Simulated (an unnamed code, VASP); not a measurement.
# Pd (ladder Pd chain): VASP beside the unnamed code

One calculation is typed for both programs; each brings its own data sets. How far apart do they land? Of the first pair: The structure shown is the start of the unnamed-code relaxation below; VASP solves that cell, so the two are compared at the walk's first step.

Calculated with the unnamed code; plane waves, with VASP 6.6.1 beside it; PBE.

**1. The structure**

The cell holds 2 atoms: 2 Pd. Cell: a = 9.000 Å, b = 7.500 Å, c = 2.720 Å, α = 90.0°, β = 90.0°, γ = 90.0°. Vacuum lies along a and b. The structure's axis is c.

**2. The unnamed code: relaxation, PBE**

The unnamed code runs on its default PAW (the set named soft_2) files.

The two programs are compared at the cell with which this relaxation starts, whose forces are those of its first step.

File input.yaml:

```yaml
crystal:
  lattice:
    - [9.0, 0.0, 0.0]
    - [0.0, 7.5, 0.0]
    - [0.0, 0.0, 2.72023]
  atoms:
    - { symbol: Pd, position: [0.370884444, 0.5, 0.0], spin: 0.6 }
    - { symbol: Pd, position: [0.629115556, 0.5, 0.5], spin: 0.6 }
magnetization:
  spin_polarized: true
kpoints:
  mp_grid: { grid: [1, 1, 30] }
scf:
  occupations: { method: fermi_dirac, width: 0.05 }
hamiltonian:
  xc: pbe
relax:
  cell: { fix: [a, b, alpha, beta, gamma] }
  max_steps: 60
```

Started as:

```
$ dft run input.yaml --threads 4 --pin off --max-ram 8192MiB --backend cpu --events-out ev --progress --plain --runs-dir out
```

Numbers of over 12 decimals in the logs are rounded to 6 here.

Output:

```text
Engine: dft, aarch64-unknown-linux-gnu
Pseudopotentials: kind: paw
Pseudopotential: Pd, paw, valence charge 18, recommended cutoff 420 eV (normal), Pd.paw
Functional definition: PBE
  parameter kappa = 0.804
  parameter beta = 0.066725
  exchange = pbe_x(kappa = kappa, mu = beta*pi^2/3)
  correlation = pbe_c(beta = beta)
Crystal: 2 atoms, lattice volume = 183.616 Å³
Basis set: ecut = 420 eV, 3635 PW (Γ), exchange–correlation on 128×108×40 points (8 copies of the dense FFT grid, shifted against one another)
Bands: 23, of which v1, the nominal top of the filled ones, is band 18 counted from 1 (17 counted from 0)
Symmetry: 8 space group operations
Space group: Pmma (ITA 51), of the structure as read, at distance tolerance 5.7e-5 Å
Magnetic group: BNS 51.289 (UNI 387), of the structure as read, at distance tolerance 5.7e-5 Å
k-points: 16 of 30
Non-local potential: Pd, projectors of the file, l = 0: 2, l = 1: 2, l = 2: 2, l = 3: 1
PAW form: soft (Blöchl's): semilocal exchange-correlation on the pseudo side does not see the compensation charge
PAW one-centre angular grid: Pd, 590 points (default); XC on 64 Gauss nodes
Initial density: superposition of atomic densities (neutral atoms: chi_scale 0, normalization atom)
Starting moments: Σ|m| = 1.2 μB on 2 of 2 sites
Initial wavefunctions: pseudopotential atomic-orbital guess
Functional: x = pbe(κ = 0.804, μ = 0.219515), c = pbe(β = 0.066725)
SCF iter   1: F=—  HF=-13943.854454 eV  |F-HF|=—  |Δ(HF+E_count)|=         —  Δρ=3.51e-2 (↑3.51e-2 ↓2.84e-2)  dr2=8.59e0  dr2_m=8.93e-2  M=0.900 μB ∫|m|=0.923 μB  β_m=0.30  ethr=3.10e-3  ⟨swp⟩=5.0  Hψ=3218  notcnv=0
preconditioner: auto → LDOS  [metal: Δε(μ)=0.021 eV  Ē_g=4.437 eV  σ=0.050 eV  W_gap=0.10  n_scr=20 (ndim 8)  ℏωp=12.3 eV  f_vac=0.691  D(μ)=5.76/eV (n_scr^D=32)]
spin=Collinear: LDOS preconditioning applied to the charge; magnetization (m = ρ↑ − ρ↓) channel mixes plain (no charge-response kernel on spin).
SCF iter   2: F=—  HF=-13942.581046 eV  |F-HF|=—  |Δ(HF+E_count)|=    1.27e0  Δρ=1.86e-2 (↑1.86e-2 ↓1.56e-2)  dr2=2.47e0  dr2_m=5.06e-2  M=0.859 μB ∫|m|=0.880 μB  β_m=0.30  ethr=3.10e-3  ⟨swp⟩=2.3  Hψ=1465  notcnv=0  defer=7
SCF iter   3: F=—  HF=-13942.126406 eV  |F-HF|=—  |Δ(HF+E_count)|=   4.55e-1  Δρ=7.52e-3 (↑6.06e-3 ↓7.52e-3)  dr2=2.98e-1  dr2_m=2.46e-2  M=0.884 μB ∫|m|=0.893 μB  β_m=0.30  ethr=3.10e-3  ⟨swp⟩=2.1  Hψ=1205  notcnv=0  defer=7
SCF iter   4: F=—  HF=-13942.142185 eV  |F-HF|=—  |Δ(HF+E_count)|=   1.58e-2  Δρ=3.62e-3 (↑3.62e-3 ↓3.04e-3)  dr2=1.91e-2  dr2_m=1.34e-2  M=0.857 μB ∫|m|=0.868 μB  β_m=0.30  ethr=8.27e-4  ⟨swp⟩=2.7  Hψ=1286  notcnv=0  defer=7
SCF iter   5: F=—  HF=-13942.154991 eV  |F-HF|=—  |Δ(HF+E_count)|=   1.28e-2  Δρ=2.65e-3 (↑2.65e-3 ↓2.27e-3)  dr2=8.46e-3  dr2_m=8.58e-3  M=0.844 μB ∫|m|=0.855 μB  β_m=0.30  ethr=5.32e-5  ⟨swp⟩=2.6  Hψ=1003  notcnv=0  defer=7
SCF iter   6: F=—  HF=-13942.162176 eV  |F-HF|=—  |Δ(HF+E_count)|=   7.18e-3  Δρ=1.94e-3 (↑1.94e-3 ↓1.78e-3)  dr2=1.51e-3  dr2_m=5.45e-3  M=0.835 μB ∫|m|=0.846 μB  β_m=0.30  ethr=2.35e-5  ⟨swp⟩=2.7  Hψ=1186  notcnv=0  defer=7
SCF iter   7: F=—  HF=-13942.162834 eV  |F-HF|=—  |Δ(HF+E_count)|=   6.57e-4  Δρ=1.43e-3 (↑1.35e-3 ↓1.43e-3)  dr2=1.18e-4  dr2_m=3.20e-3  M=0.829 μB ∫|m|=0.840 μB  β_m=0.30  ethr=4.18e-6  ⟨swp⟩=2.4  Hψ=1192  notcnv=0  defer=7
SCF iter   8: F=—  HF=-13942.163254 eV  |F-HF|=—  |Δ(HF+E_count)|=   4.20e-4  Δρ=1.13e-3 (↑1.03e-3 ↓1.13e-3)  dr2=4.86e-5  dr2_m=1.95e-3  M=0.823 μB ∫|m|=0.834 μB  β_m=0.30  ethr=3.28e-7  ⟨swp⟩=2.2  Hψ=1140  notcnv=0  defer=7
Mixer restart at iter 8: flushing history
spin-set hold released at iteration 8 (site moments contracting): the magnetisation degrees of freedom join the quasi-Newton model from the next iteration; the mixer history was flushed
SCF iter   9: F=—  HF=-13942.163546 eV  |F-HF|=—  |Δ(HF+E_count)|=   2.92e-4  Δρ=8.94e-4 (↑8.14e-4 ↓8.94e-4)  dr2=3.26e-5  dr2_m=1.21e-3  M=0.818 μB ∫|m|=0.829 μB  β_m=0.60  ethr=1.35e-7  ⟨swp⟩=2.1  Hψ=1097  notcnv=0  defer=7
[...]
spin=Collinear: LDOS preconditioning applied to the charge; magnetization (m = ρ↑ − ρ↓) channel mixes plain (no charge-response kernel on spin).
[...]
SCF 5 converged in 12 iterations: F = -13942.292973 eV  dr2 = 9.73e-10
relax step   5: F+E_penalty+E_count = -13942.29297325 eV  Δ(F+E_penalty+E_count) = -1.460e-4 eV  max|allowed force component| = 1.832e-3 eV/Å  Δτ_max = 0.0003 Å  P = -0.105 GPa  Ω = 171.946 Å³  energy of the carried Pulay correction = +9.310e-4 eV  fix = [a, b, alpha, beta, gamma]  reactions: a -0.173, b -0.150 GPa  (12 SCF iters, dr2 threshold 5.51e-8 eV, accepted)
Basis set: ecut = 420 eV, 3375 PW (Γ), exchange–correlation on 128×108×36 points (8 copies of the dense FFT grid, shifted against one another)
Initial wavefunctions: pseudopotential atomic-orbital guess (no wavefunctions were taken with the density)
[...]
preconditioner: auto → LDOS  [metal: Δε(μ)=0.010 eV  Ē_g=5.796 eV  σ=0.050 eV  W_gap=0.05  n_scr=22 (ndim 8)  ℏωp=12.7 eV  f_vac=0.673  D(μ)=4.76/eV (n_scr^D=26)]
spin=Collinear: LDOS preconditioning applied to the charge; magnetization (m = ρ↑ − ρ↓) channel mixes plain (no charge-response kernel on spin).
SCF iter   2: F=—  HF=-13942.291129 eV  |F-HF|=—  |Δ(HF+E_count)|=   5.91e-6  Δρ=5.14e-5 (↑5.14e-5 ↓4.83e-5)  dr2=2.83e-6  dr2_m=6.31e-9  M=0.319 μB ∫|m|=0.322 μB  β_m=0.53  ethr=1.87e-8  ⟨swp⟩=2.6  Hψ=1194  notcnv=0
SCF iter   3: F=—  HF=-13942.291131 eV  |F-HF|=—  |Δ(HF+E_count)|=   1.77e-6  Δρ=1.01e-5 (↑1.01e-5 ↓1.01e-5)  dr2=1.78e-7  dr2_m=2.47e-9  M=0.319 μB ∫|m|=0.322 μB  β_m=0.60  ethr=7.85e-9  ⟨swp⟩=2.7  Hψ=1412  notcnv=0
SCF iter   4: F=—  HF=-13942.291131 eV  |F-HF|=—  |Δ(HF+E_count)|=   2.42e-7  Δρ=2.21e-6 (↑1.51e-6 ↓2.21e-6)  dr2=1.49e-8  dr2_m=1.73e-9  M=0.319 μB ∫|m|=0.322 μB  β_m=0.62  ethr=4.94e-10  ⟨swp⟩=2.1  Hψ=1089  notcnv=0
SCF iter   5: F=—  HF=-13942.291131 eV  |F-HF|=—  |Δ(HF+E_count)|=   1.88e-8  Δρ=1.41e-6 (↑1.04e-6 ↓1.41e-6)  dr2=4.10e-9  dr2_m=1.74e-9  M=0.319 μB ∫|m|=0.322 μB  β_m=0.73  ethr=4.15e-11  ⟨swp⟩=2.0  Hψ=1056  notcnv=0
SCF iter   6: F=—  HF=-13942.291131 eV  |F-HF|=—  |Δ(HF+E_count)|=   4.56e-9  Δρ=1.02e-6 (↑9.71e-7 ↓1.02e-6)  dr2=3.88e-11  dr2_m=1.52e-9  M=0.319 μB ∫|m|=0.323 μB  β_m=0.87  ethr=1.14e-11  ⟨swp⟩=2.0  Hψ=1061  notcnv=0
SCF iter   7: F=—  HF=-13942.291131 eV  |F-HF|=—  |Δ(HF+E_count)|=   3.72e-8  Δρ=9.57e-7 (↑9.21e-7 ↓9.57e-7)  dr2=9.81e-12  dr2_m=1.38e-9  M=0.319 μB ∫|m|=0.323 μB  β_m=0.93  ethr=1.00e-12  ⟨swp⟩=6.1  Hψ=3278  notcnv=0
SCF iter   8: F=—  HF=-13942.291131 eV  |F-HF|=—  |Δ(HF+E_count)|=   4.53e-9  Δρ=8.31e-7 (↑8.31e-7 ↓6.14e-7)  dr2=1.63e-10  dr2_m=7.56e-10  M=0.320 μB ∫|m|=0.323 μB  β_m=0.97  ethr=1.00e-12  ⟨swp⟩=7.0  Hψ=3810  notcnv=0
SCF iter   9: F=—  HF=-13942.291131 eV  |F-HF|=—  |Δ(HF+E_count)|=   5.71e-9  Δρ=1.79e-7 (↑1.79e-7 ↓1.50e-7)  dr2=8.85e-11  dr2_m=1.26e-11  M=0.321 μB ∫|m|=0.324 μB  β_m=0.97  ethr=1.00e-12  ⟨swp⟩=3.2  Hψ=1810  notcnv=0
SCF iter  10: F=—  HF=-13942.291131 eV  |F-HF|=—  |Δ(HF+E_count)|=  8.91e-11  Δρ=1.56e-7 (↑7.09e-8 ↓1.56e-7)  dr2=2.70e-11  dr2_m=6.60e-12  M=0.321 μB ∫|m|=0.324 μB  β_m=0.86  ethr=1.00e-12  ⟨swp⟩=2.5  Hψ=1160  notcnv=0
SCF iter  11: F=-13942.291131 eV  HF=-13942.291131 eV  |F-HF|=0.00e0  |Δ(HF+E_count)|=  5.46e-12  Δρ=6.53e-8 (↑6.53e-8 ↓3.86e-8)  dr2=3.29e-12  dr2_m=2.92e-12  M=0.321 μB ∫|m|=0.324 μB  ethr=1.00e-12  ⟨swp⟩=5.4  Hψ=2980  notcnv=0
SCF 6 converged in 11 iterations: F = -13942.291131 eV  dr2 = 3.29e-12
relax step   6: F+E_penalty+E_count = -13942.29113117 eV  Δ(F+E_penalty+E_count) = +1.842e-3 eV  max|allowed force component| = 2.337e-3 eV/Å  Δτ_max = 0.0000 Å  P = -0.098 GPa  Ω = 171.946 Å³  fix = [a, b, alpha, beta, gamma]  reactions: a -0.168, b -0.151 GPa  stress off target by 2.39e-2 GPa on what of the cell is left free  SCF on the basis re-selected at this cell (its energy is not comparable with the rows above)  (11 SCF iters)
basis re-selected at this cell: Δ(F+E_penalty+E_count) = +1.842e-3 eV, ΔP = +0.007 GPa vs the last step (what re-selecting the basis moved, of the pressure what is left beyond the Pulay correction that the steps carried, after the strain that the cell walked since its last selection, with what the two solves' SCF thresholds leave and, on support functions, any second-order correction that the steps lacked; it is no measure of the basis error at this ecutwfc). The dense FFT grid was sized anew with the basis: this SCF ran on 64×54×18 points, the steps before it on 64×54×20, so part of this shift can come from that change (see relax.cell in the input reference). [rest of the remark cut]
SCF converged after 11 iterations
Magnetization: 0.3209 μB (18.1604 up, 17.8396 down)
Absolute magnetization: 0.3241 μB (∫|ρ↑−ρ↓|, with the PAW one-centre terms)
Spin contamination: 0.0006 ħ² per cell (⟨S²⟩ above its minimum at these occupations)
Per-site moments (μB) at R_I (Å): [(0.144272, 1.050783), (0.144272, 1.050783)]
Free energy (F): -13942.291131 eV
Harris-Foulkes:  -13942.291131 eV  (|F-HF|=0.00e0)
Internal energy: -13942.252194 eV  (E = F + TS)
E sigma→0 (E₀):  -13942.271663 eV
Entropy (-TS):   -0.038937 eV (-19.469 meV/atom)
Fermi energy:    -0.840110 eV
--- Per-component energies (eV) ---
  E_band       = -982.105062
  E_kinetic    = 1029.635900
  E_local      = -12474.370654  (includes V_loc(G=0)·N_el)
  E_nonlocal   = 438.082785
  E_hartree    = 5552.988591
  E_xc         = -333.336669
  E_vxc        = -417.386281  (∫ρ·V_xc dr)
  E_paw        = -7503.659202  (= ΣΔE_a)
  E_vpaw       = -664.044327  (= ΣTr[D̂ρ^β])
  E_aug_tail   = 0.000399  (compensation charges beyond the density's cutoff)
  E_ewald      = -651.593344
  E_smearing   = -0.038937  (= −TS)
  E_closure    = -0.000000  (closes the sum)
  Σ components = -13942.291131   (vs F -13942.291131, Δ=0.00e0)
--- Forces (eV/Å), atoms counted from 1 ---
  atom   1  Pd    -0.00233695     0.00000000     0.00000000
  atom   2  Pd     0.00233695     0.00000000     0.00000000
  max |Σ_I F_I| component: 4.34e-19 eV/Å
--- Stress (GPa, compression-positive) ---
       -0.167523       0.000000       0.000000
        0.000000      -0.150565       0.000000
        0.000000       0.000000       0.023891
  P = ⅓ Tr σ = -0.0981 GPa (-0.981 kbar)
--- Relaxed structure (5 steps of the walk, 5 accepted, 1 SCFs on fresh bases) ---
  F+E_penalty+E_count = -13942.29113117 eV   max|allowed force component| = 2.337e-3 eV/Å   (the final SCF, on the basis selected at the relaxed cell)
  cell:  # Å, volume = 171.9463 Å³
    - [9.0, 0.0, 0.0]
    - [0.0, 7.5, 0.0]
    - [0.0, 0.0, 2.547353]
  atoms:
    - { symbol: Pd, position: [0.371894, 0.5, 0.0] }
    - { symbol: Pd, position: [0.628106, 0.5, 0.5] }
```

Elapsed: 18 s, on 4 threads of Arm Neoverse V2, shared host.

Reading the cycles: dr2 is the Hartree energy of the density residual (eV), the measure of convergence; HF is the Harris–Foulkes estimate of the energy, which meets the free energy F at convergence.

**3. VASP: single point, PBE, start cell, pair 1**

The same cell, functional, mesh and smearing now go to VASP, with its own data sets.

Lines of VASP's logs that name or quote its potential files are left out.

File INCAR:

```
SYSTEM = Pd
PREC = Accurate
ENCUT = 400
EDIFF = 1E-06
NELM = 200
ISMEAR = -1
SIGMA = 0.05
LREAL = .FALSE.
ALGO = Normal
GGA = PE
NBANDS = 18
ISPIN = 2
MAGMOM = 0.14 0.14
LASPH = .TRUE.
LMAXMIX = 4
LORBIT = 11
LWAVE = .FALSE.
LCHARG = .FALSE.
ISIF = 2
GGA_COMPAT = .FALSE.
```

File POSCAR:

```
Pd
1.0
    9.0000000000      0.0000000000      0.0000000000
    0.0000000000      7.5000000000      0.0000000000
    0.0000000000      0.0000000000      2.7202300000
Pd
2
Direct
    0.3708844444      0.5000000000      0.0000000000
    0.6291155556      0.5000000000      0.5000000000
```

File KPOINTS:

```
Automatic mesh
0
Gamma
1 1 30
0 0 0
```

The projector-augmented-wave data sets are Pd (PBE family, release 64).

Started as:

```
$ mpirun -np 1 vasp_std
```

Output:

```text
[banner, memory and clock lines left out]
running    1 mpi-ranks, on    1 nodes
 distrk:  each k-point on    1 cores,    1 groups
 distr:  one band on    1 cores,    1 groups

 POSCAR found type information on POSCAR Pd
 POSCAR found :  1 types and       2 ions
 LDA part: xc-table for (Slater+PW92), standard interpolation
 POSCAR, INCAR and KPOINTS ok, starting setup
 FFT: planning ... GRIDC
 FFT: planning ... GRID_SOFT
 FFT: planning ... GRID
 WAVECAR not read
 entering main loop
       N       E                     dE             d eps       ncg     rms          rms(c)
DAV:   1     0.953747077246E+02    0.95375E+02   -0.60897E+03  1152   0.665E+02
DAV:   2    -0.255929621322E+01   -0.97934E+02   -0.87776E+02  1478   0.146E+02
DAV:   3    -0.730369405125E+01   -0.47444E+01   -0.45929E+01  1266   0.360E+01
DAV:   4    -0.734906947727E+01   -0.45375E-01   -0.45327E-01  1472   0.386E+00
DAV:   5    -0.734984083411E+01   -0.77136E-03   -0.77133E-03  1248   0.480E-01    0.469E+00
DAV:   6    -0.696123142104E+01    0.38861E+00   -0.55896E-01  1154   0.352E+00    0.221E+00
DAV:   7    -0.690008940668E+01    0.61142E-01   -0.13026E-01  1170   0.175E+00    0.881E-01
DAV:   8    -0.689155777166E+01    0.85316E-02   -0.93210E-03  1212   0.680E-01    0.455E-01
DAV:   9    -0.689002485978E+01    0.15329E-02   -0.18167E-03  1236   0.236E-01    0.266E-01
DAV:  10    -0.689142428531E+01   -0.13994E-02   -0.74767E-04  1162   0.175E-01    0.213E-01
DAV:  11    -0.689403201792E+01   -0.26077E-02   -0.13807E-03  1172   0.273E-01    0.984E-02
DAV:  12    -0.689531739137E+01   -0.12854E-02   -0.40906E-04  1170   0.136E-01    0.486E-02
DAV:  13    -0.689608261365E+01   -0.76522E-03   -0.42364E-04  1154   0.115E-01    0.324E-02
DAV:  14    -0.689623909423E+01   -0.15648E-03   -0.29594E-05  1216   0.355E-02    0.167E-02
DAV:  15    -0.689646112718E+01   -0.22203E-03   -0.49740E-05  1168   0.383E-02    0.153E-02
DAV:  16    -0.689648518817E+01   -0.24061E-04   -0.17041E-05  1178   0.233E-02    0.683E-03
DAV:  17    -0.689648813083E+01   -0.29427E-05   -0.40188E-06  1158   0.124E-02    0.327E-03
DAV:  18    -0.689648825573E+01   -0.12490E-06   -0.24227E-06  1040   0.924E-03
   1 F= -.68964883E+01 E0= -.68723981E+01  d E =-.481804E-01  mag=     0.7888
```

(Part 1 of 2 ends here.)

[Lines on the potential files, build, host, timing and source positions are cut from VASP's logs without a mark.]

[Logs are printed without paths, hosts, clocks, repeated set-up lines and the standing remarks that a program may print on its own settings, such as how far it seeks lower states.]

[Hosts, paths, dates, database ids (printed as entryN), source tags and the programs' standing remarks are cut or masked in the printed files.]

[VASP runs that did not converge can be left out without a line of their own.]
